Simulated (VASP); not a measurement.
```
ZrN
1.0
    0.00000     2.33580     2.33580
    2.33580     0.00000     2.33580
    2.33580     2.33580     0.00000
Zr N
1 1
Direct
  0.00000   0.00000   0.00000
  0.50000   0.50000   0.50000
```

The base run (VASP): PBE GGA, plane waves, VASP's PBE PAW potentials (set 64). Run with 520 eV cut-off, 12×12×12 Γ-centred mesh, first-order Methfessel-Paxton smearing of 0.10 eV, potentials Zr_sv N.

One setting is varied; ΔE counts from the base run. The base run took about 10 core-seconds. Times come from single runs on busy shared machines, so they are rough: good to a factor of about 2.

```tsv
setting	cost over the base run	electronic steps	ΔE (meV/atom)
base run	reference	13	0.0
ALGO = Conjugate	within a factor of 2	25	0.0
ALGO = All	within a factor of 2	25	0.0
ALGO = Fast	about 2 times	20	0.0
ALGO = VeryFast	[?]	[?]	[?]
```

Task: Some entries are withheld; supply them.

Result: 
- ALGO = VeryFast, cost over the base run: about 5 times
- ALGO = VeryFast, electronic steps: 57
- ALGO = VeryFast, ΔE (meV/atom): 1.0

The electronic solver should not change the ground-state energy. The other four runs agree, so the VeryFast run (RMM-DIIS only) stopped slightly above the ground state, and its ΔE is a numerical error, not a property of ZrN.

Left out are runs that failed, have no time on record or changed the cell.

The compound is ZrN in the rock salt structure. The cell was not relaxed at this level.
